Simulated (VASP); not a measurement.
# LuBi2BrO4 (P4/mmm) in VASP: single point with r2SCAN

Aim: the single point of LuBi2BrO4 with r2SCAN.

Program: VASP 6.6.1. These are calculated values, not measurements. Logs are shortened: lines on timing, memory, paths and dates and some standing lists are left out, and cuts for length are marked.

### 1 The cell of the first run

It takes space group P4/mmm (No. 123, tetragonal). The conventional cell has a = 3.818 Å, b = 3.818 Å, c = 9.042 Å, α = 90.00°, β = 90.00°, γ = 90.00°. Within 2.9 Å of Bi (site symmetry 4mm) lie 4 O at 2.20 Å. O (site symmetry 2mm) has 2 Bi at 2.20 Å and 2 Lu at 2.34 Å and 5 O at 2.70 to 2.71 Å within 2.9 Å. Br (site symmetry 4/mmm) has 8 Bi at 3.40 Å and 8 O at 3.70 Å and 4 Br at 3.82 Å and 2 Lu at 4.52 Å within 4.6 Å. Lu (site symmetry 4/mmm) has 8 O at 2.34 Å within 3.1 Å.

### 2 Single point, r2SCAN

POSCAR

```
LuBi2BrO4
1.0
    3.8177450000      0.0000000000      0.0000000000
    0.0000000000      3.8177450000      0.0000000000
    0.0000000000      0.0000000000      9.0423920000
Bi O Br Lu
2 4 1 1
Direct
    0.5000000000      0.5000000000      0.7285000000
    0.5000000000      0.5000000000      0.2715000000
    0.5000000000      0.0000000000      0.8500000000
    0.0000000000      0.5000000000      0.8500000000
    0.5000000000      0.0000000000      0.1500000000
    0.0000000000      0.5000000000      0.1500000000
    0.0000000000      0.0000000000      0.5000000000
    0.0000000000      0.0000000000      0.0000000000
```

INCAR.step1

```
SYSTEM = LuBi2BrO4
ALGO = Normal
EDIFF = 1E-4
ENCUT = 520
GGA = PE
ISMEAR = 1
LASPH = .True.
LCHARG = .False.
LREAL = .False.
LWAVE = .True.
NBANDS = 53
NELM = 80
PREC = Accurate
SIGMA = 0.0651
```

INCAR.step2

```
SYSTEM = LuBi2BrO4
ALGO = Normal
EDIFF = 1E-6
ENCUT = 520
ISIF = 2
ISMEAR = 1
ISTART = 1
LASPH = .True.
LCHARG = .False.
LMIXTAU = .True.
LREAL = .False.
LWAVE = .False.
METAGGA = R2SCAN
NBANDS = 53
NELM = 80
PREC = Accurate
SIGMA = 0.0651
```

KPOINTS

```
k-points
0
Gamma
  7 7 3
  0 0 0
```

Potentials or basis: VASP PAW PBE potentials, release 64 (Bi_d, O, Br, Lu).

Run with:

```bash
> cat potpaw_PBE.64/Bi_d/POTCAR potpaw_PBE.64/O/POTCAR potpaw_PBE.64/Br/POTCAR potpaw_PBE.64/Lu/POTCAR > POTCAR
> cp INCAR.step1 INCAR
> mpirun -np 1 vasp_std > vasp.out
> cp INCAR.step2 INCAR
> mpirun -np 1 vasp_std > vasp.out
```

OUTCAR:

```text
SYSTEM = LuBi2BrO4
   EDIFF = 1E-6
   ENCUT = 520
   ISIF = 2
   ISMEAR = 1
   ISTART = 1
   LASPH = .True.
   LREAL = .False.
   METAGGA = R2SCAN
   NELM = 80
   PREC = Accurate

 ion  position               nearest neighbor table
   1  0.500  0.500  0.728-   3 2.20   4 2.20   3 2.20   4 2.20   8 3.65   8 3.65   8 3.65   8 3.65

   2  0.500  0.500  0.272-   5 2.20   6 2.20   5 2.20   6 2.20   8 3.65   8 3.65   8 3.65   8 3.65

   3  0.500  0.000  0.850-   1 2.20   1 2.20   8 2.34   8 2.34
   4  0.000  0.500  0.850-   1 2.20   1 2.20   8 2.34   8 2.34
   5  0.500  0.000  0.150-   2 2.20   2 2.20   8 2.34   8 2.34
   6  0.000  0.500  0.150-   2 2.20   2 2.20   8 2.34   8 2.34
   7  0.000  0.000  0.500-
   8  0.000  0.000  0.000-   3 2.34   4 2.34   5 2.34   6 2.34   4 2.34   6 2.34   3 2.34   5 2.34
                             1 3.65   2 3.65   1 3.65   2 3.65   1 3.65   2 3.65   1 3.65   2 3.65

  LATTYP: Found a simple tetragonal cell.
 ALAT       =     3.8177450000
 C/A-ratio  =     2.3685164934

  Lattice vectors:

 A1 = (   3.8177450000,   0.0000000000,   0.0000000000)
 A2 = (   0.0000000000,   3.8177450000,   0.0000000000)
 A3 = (   0.0000000000,   0.0000000000,   9.0423920000)

Analysis of symmetry for initial positions (statically):
=====================================================================
 Subroutine PRICEL returns:
 Original cell was already a primitive cell.

 Routine SETGRP: Setting up the symmetry group for a
 simple tetragonal supercell.

 Subroutine GETGRP returns: Found 16 space group operations
 (whereof 16 operations were pure point group operations)
 out of a pool of 16 trial point group operations.

The static configuration has the point symmetry D_4h.

Analysis of symmetry for dynamics (positions and initial velocities):
=====================================================================
 Subroutine PRICEL returns:
 Original cell was already a primitive cell.

 Routine SETGRP: Setting up the symmetry group for a
 simple tetragonal supercell.

 Subroutine GETGRP returns: Found 16 space group operations
 (whereof 16 operations were pure point group operations)
 out of a pool of 16 trial point group operations.

The dynamic configuration has the point symmetry D_4h.

 Subroutine INISYM returns: Found 16 space group operations
 (whereof 16 operations are pure point group operations),
 and found     1 'primitive' translations

----------------------------------------------------------------------------------------

                                     Primitive cell

  volume of cell :     131.7945

  direct lattice vectors                    reciprocal lattice vectors
     3.817745000  0.000000000  0.000000000     0.261934728  0.000000000  0.000000000
     0.000000000  3.817745000  0.000000000     0.000000000  0.261934728  0.000000000
     0.000000000  0.000000000  9.042392000     0.000000000  0.000000000  0.110590207

  length of vectors
     3.817745000  3.817745000  9.042392000     0.261934728  0.261934728  0.110590207

  position of ions in fractional coordinates (direct lattice)
     0.500000000  0.500000000  0.728500000
     0.500000000  0.500000000  0.271500000
     0.500000000  0.000000000  0.850000000
     0.000000000  0.500000000  0.850000000
     0.500000000  0.000000000  0.150000000
     0.000000000  0.500000000  0.150000000
     0.000000000  0.000000000  0.500000000
     0.000000000  0.000000000  0.000000000

  ion indices of the primitive-cell ions
   primitive index   ion index
                 1           1
                 2           2
                 3           3
                 4           4
                 5           5
                 6           6
                 7           7
                 8           8

----------------------------------------------------------------------------------------

 KPOINTS: k-points

Automatic generation of k-mesh.
 Grid dimensions read from file:
 generate k-points for:    7    7    3

 Generating k-lattice:

  Cartesian coordinates                     Fractional coordinates (reciprocal lattice)
     0.037419247  0.000000000  0.000000000     0.142857143  0.000000000  0.000000000
     0.000000000  0.037419247  0.000000000     0.000000000  0.142857143  0.000000000
     0.000000000  0.000000000  0.036863402     0.000000000  0.000000000  0.333333333

  Length of vectors
     0.037419247  0.037419247  0.036863402

  Shift w.r.t. Gamma in fractional coordinates (k-lattice)
     0.000000000  0.000000000  0.000000000

 Subroutine IBZKPT returns following result:
 ===========================================

 Found     20 irreducible k-points:

 Following reciprocal coordinates:
            Coordinates               Weight
  0.000000  0.000000  0.000000      1.000000
  0.142857  0.000000  0.000000      4.000000
  0.285714  0.000000  0.000000      4.000000
  0.428571  0.000000  0.000000      4.000000
  0.142857  0.142857  0.000000      4.000000
  0.285714  0.142857  0.000000      8.000000
[... 12 lines left out ...]
  0.428571  0.285714  0.333333     16.000000
  0.428571  0.428571  0.333333      8.000000
   k-points           NKPTS =     20   k-points in BZ     NKDIM =     20   number of bands    NBANDS=     53
   number of dos      NEDOS =    301   number of ions     NIONS =      8
   total plane-waves  NPLWV =  54880
   dimension x,y,z NGX =    28 NGY =   28 NGZ =   70
   dimension x,y,z NGXF=    56 NGYF=   56 NGZF=  140
   ions per type =               2   4   1   1
   NGX,Y,Z   is equivalent  to a cutoff of  12.19, 12.19, 12.87 a.u.
   NGXF,Y,Z  is equivalent  to a cutoff of  24.39, 24.39, 25.74 a.u.
 SYSTEM =  LuBi2BrO4
   PREC   = accura    normal or accurate (medium, high low for compatibility)
   ISTART =      1    job   : 0-new  1-cont  2-samecut
   ICHARG =      0    charge: 1-file 2-atom 10-const
   ISPIN  =      1    spin polarized calculation?
   LNONCOLLINEAR =      F non collinear calculations
   LSORBIT =      F    spin-orbit coupling
   LASPH  =      T    aspherical Exc in radial PAW
   ENCUT  =  520.0 eV  38.22 Ry    6.18 a.u.   7.10  7.10 16.81*2*pi/ulx,y,z
   NELM   =     80;   NELMIN=  2; NELMDL=  0     # of ELM steps
   EDIFF  = 0.1E-05   stopping-criterion for ELM
   LREAL  =      F    real-space projection
   EDIFFG = 0.1E-04   stopping-criterion for IOM
   NSW    =      0    number of steps for IOM
   IBRION =     -1    ionic relax: 0-MD 1-quasi-New 2-CG
   NFREE  =      0    steps in history (QN), initial steepest desc. (CG)
   ISIF   =      2    stress and relaxation
   ISYM   =      2    0-nonsym 1-usesym 2-fastsym
   POTIM  = 0.5000    time-step for ionic-motion
   TEBEG  =    0.0;   TEEND  =   0.0 temperature during run
   PSTRESS=    0.0 pullay stress
   NELECT =      86.0000    total number of electrons
   NUPDOWN=      -1.0000    fix difference up-down
   EMIN   =  10.00;   EMAX   =-10.00  energy-range for DOS
   EFERMI =   0.00;   METHOD = LEGACY
   ISMEAR =     1;   SIGMA  =   0.07  broadening in eV -4-tet -1-fermi 0-gaus
   EFERMI_NEDOS =   21; number of points for ismear=-14 and -15
   IALGO  =     38    algorithm
   IMIX   =      4    mixing-type and parameters
     AMIX     =   0.40;   BMIX     =  1.00
     AMIX_MAG =   1.60;   BMIX_MAG =  1.00
  volume/ion in A,a.u.               =      16.47       111.17
  Fermi-wavevector in a.u.,A,eV,Ry     =   1.419957  2.683330 27.433134  2.016279
  Thomas-Fermi vector in A             =   2.540923
   LORBIT       =      0    0 simple, 1 ext, 2 COOP (PROOUT), +10 PAW based schemes
   METAGGA = R2SCAN    functional components
   LHFCALC =     F    Hartree Fock is set to
   AEXX    =    0.0000 exact exchange contribution
   IVDW    =     0    specifies the selected vdW correction
   LEPSILON=     F    determine dielectric tensor
   LRPA    =     F    only Hartree local field effects (RPA)
 non-spin polarized calculation
 Methfessel and Paxton  Order N= 1 SIGMA  =   0.07
  energy-cutoff  :      520.00
  volume of cell :      131.79
 maximum number of plane-waves:      3570
   NGX = 15   NGY = 15   NGZ = 33

 number of electron      85.9999997 magnetization

 Free energy of the ion-electron system (eV)
  ---------------------------------------------------
  ext. energy  EPLUGINS =         0.00000000
  ---------------------------------------------------
  free energy    TOTEN  =      -209.38440887 eV

  energy without entropy =     -209.38461454  energy(sigma->0) =     -209.38447743

 E-fermi :   4.4656     XC(G=0): -11.4142

 val. band max:        4.4108241636   @ k =   0.4286   0.0000   0.3333
 cond. band min:       6.2708824429   @ k =   0.0000   0.0000   0.0000
 fundamental gap:      1.8600582794
 Fermi energy:         4.4656266607

 k-point     1 :       0.0000    0.0000    0.0000
  band No.  band energies     occupation
      1     -50.8953      2.00000
      2     -21.1393      2.00000
      3     -20.9454      2.00000
      4     -20.9454      2.00000
      5     -18.4804      2.00000
      6     -18.4724      2.00000
[... 45 lines left out ...]
     52      11.7504      0.00000
     53      12.3938      0.00000

 k-point     2 :       0.1429    0.0000    0.0000
  band No.  band energies     occupation
      1     -50.8947      2.00000
      2     -21.1226      2.00000
      3     -21.0018      2.00000
      4     -20.9434      2.00000
      5     -18.4596      2.00000
      6     -18.4555      2.00000
[... 45 lines left out ...]
     52      12.3138      0.00000
     53      13.0364      0.00000
[... 950 lines left out ...]
     52      13.4483      0.00000
     53      13.8448      0.00000

 k-point    20 :       0.4286    0.4286    0.3333
  band No.  band energies     occupation
      1     -50.8889      2.00000
      2     -21.2043      2.00000
      3     -21.2035      2.00000
      4     -20.9650      2.00000
      5     -18.3668      2.00000
      6     -18.3569      2.00000
[... 45 lines left out ...]
     52      13.3111      0.00000
     53      13.7023      0.00000

------------------------ aborting loop because EDIFF is reached ----------------------------------------

  FORCE on cell =-STRESS in cart. coord.  units (eV):
  Direction    XX          YY          ZZ          XY          YZ          ZX
  --------------------------------------------------------------------------------------
  -------------------------------------------------------------------------------------
  Total        3.6801507      3.6801507      2.6425525      0.0000000     -0.0000000     -0.0000000
  in kB       44.7382536     44.7382536     32.1245489      0.0000000     -0.0000000     -0.0000000
  external PRESSURE =      40.5336853 kB  Pullay stress =       0.0000000 kB

 VOLUME and BASIS-vectors are now :
 -----------------------------------------------------------------------------
  energy-cutoff  :      520.00
  volume of cell :      131.79
      direct lattice vectors                 reciprocal lattice vectors
     3.817745000  0.000000000  0.000000000     0.261934728  0.000000000  0.000000000
     0.000000000  3.817745000  0.000000000     0.000000000  0.261934728  0.000000000
     0.000000000  0.000000000  9.042392000     0.000000000  0.000000000  0.110590207

 POSITION                                       TOTAL-FORCE (eV/Angst)
 -----------------------------------------------------------------------------------
      1.90887      1.90887      6.58738         0.000000     -0.000000     -0.537307
      1.90887      1.90887      2.45501        -0.000000      0.000000      0.537307
      1.90887      0.00000      7.68603         0.000000      0.000000      0.383499
      0.00000      1.90887      7.68603         0.000000     -0.000000      0.383499
      1.90887      0.00000      1.35636        -0.000000      0.000000     -0.383499
      0.00000      1.90887      1.35636        -0.000000     -0.000000     -0.383499
      0.00000      0.00000      4.52120        -0.000000      0.000000      0.000000
      0.00000      0.00000      0.00000        -0.000000      0.000000      0.000000
 -----------------------------------------------------------------------------------
    total drift:                               -0.000000      0.000000     -0.000000

  FREE ENERGIE OF THE ION-ELECTRON SYSTEM (eV)
  ---------------------------------------------------
  free  energy   TOTEN  =      -209.3844088713 eV

  energy  without entropy=     -209.3846145381  energy(sigma->0) =     -209.38447743
```

Wall time 10 min (1 thread of Intel Xeon Platinum 8259CL at 2.50GHz (Skylake/Cascade Lake), shared host); peak memory 0.33 GiB.

Results:

```
Free energy            : -209.3844 eV
Pressure               : 4.1 GPa
Largest force          : 0.537 eV/Å
Band gap on the k mesh : 1.86 eV (least direct gap 2.19 eV)
```

Forces in eV/Å, atoms in the order of the input:
```
Bi   0.000  0.000 -0.537
Bi   0.000  0.000  0.537
O    0.000  0.000  0.383
O    0.000  0.000  0.383
O    0.000  0.000 -0.383
O    0.000  0.000 -0.383
Br   0.000  0.000  0.000
Lu   0.000  0.000  0.000
```

Levels at points of the mesh, in eV from the valence-band top:
| k point | band 41 | band 42 | band 43 | band 44 | band 45 | band 46 |
| --- | --- | --- | --- | --- | --- | --- |
| (0.00, 0.00, 0.00) | -0.91 | -0.88 | -0.33 | 1.86 | 4.38 | 5.92 |

Caveat: the cell stands under pressure; the PAW data sets were made with another functional, which shifts forces and pressure a little; spin-orbit coupling is left out, which moves the levels of the heavy elements; an odd mesh through Γ misses points on the zone boundary, where band edges can lie.
